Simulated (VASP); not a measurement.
Here is a VASP 6.6.1 calculation.

POSCAR

```
CoAsPtS2
1.0
    3.7815366600      0.0000000000      0.0000000000
    1.8907678200     -7.9919692700      0.0000000000
    0.0000000000      0.0000000000     -5.8917872100
Pt Co As S
2 2 2 4
Direct
    0.2330000000      0.6400000000      0.7500000000
    0.8730000000      0.3600000000      0.2500000000
    0.5060000000      0.0920000000      0.7510000000
    0.5980000000      0.9080000000      0.2510000000
    0.2820000000      0.5400000000      0.1330000000
    0.8220000000      0.4600000000      0.6330000000
    0.4660000000      0.1680000000      0.3500000000
    0.6340000000      0.8320000000      0.8500000000
    0.1660000000      0.7680000000      0.3500000000
    0.9340000000      0.2320000000      0.8500000000
```

File INCAR.step1:

```
SYSTEM = CoAsPtS2
  PREC = Accurate
  ENCUT = 520
  ISMEAR = -1
  SIGMA = 0.1
  LREAL = .False.
  LASPH = .True.
  NELM = 100
  NBANDS = 47
  GGA = PE
  ALGO = Normal
  EDIFF = 1E-4
  LWAVE = .True.
  LCHARG = .False.
```

Contents of INCAR.step2:

```
SYSTEM = CoAsPtS2
  PREC = Accurate
  ENCUT = 520
  EDIFF = 1E-6
  ISMEAR = -1
  SIGMA = 0.1
  LREAL = .False.
  LASPH = .True.
  NELM = 100
  ALGO = Normal
  ISIF = 2
  LWAVE = .False.
  LCHARG = .False.
  METAGGA = R2SCAN
  LMIXTAU = .True.
  NBANDS = 47
  ISTART = 1
```

The input KPOINTS:

```
regular mesh
0
Gamma
  5 5 3
  0 0 0
```

Potentials or basis: VASP PAW PBE potentials, release 64 (Pt, Co, As, S).

Run with:

```bash
$ cat potpaw_PBE.64/Pt/POTCAR potpaw_PBE.64/Co/POTCAR potpaw_PBE.64/As/POTCAR potpaw_PBE.64/S/POTCAR > POTCAR
$ cp INCAR.step1 INCAR
$ mpirun -np 1 vasp_std > vasp.out
$ cp INCAR.step2 INCAR
$ mpirun -np 1 vasp_std > vasp.out
```

(1) Estimate the band gap on the k mesh.

(2) Estimate the pressure.

Answers

(1) none (metal or under the smearing width).

(2) -5.1 GPa.

Caveat: the PAW data sets were made with another functional, which shifts forces and pressure a little; the run has no spin polarisation.

The r2SCAN single point behind this (10 atoms in its input) took 7.1 min (wall time) on one MPI rank of AMD EPYC 9R45 (Zen 5). The host was shared with other jobs, which can slow a run.
